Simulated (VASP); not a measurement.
All values below come from r2SCAN meta-GGA, VASP's PBE PAW potentials (set 64) (plane waves; VASP).

Gaps are without spin-orbit coupling.

The volume per atom comes out as 11.00 Å³/atom and the band gap (over mesh and band path) is 3.87 eV. The smallest direct gap (over mesh and band path) comes out as 4.27 eV.

### Question
Which relaxed crystal gives these values?
A) Cr2O3, R-3c (167)
B) CdHgSe2, P-4m2 (115)
C) SiC, F-43m (216)
D) ZrO2, Fm-3m (225)

### Answer
D, ZrO2, Fm-3m (225)
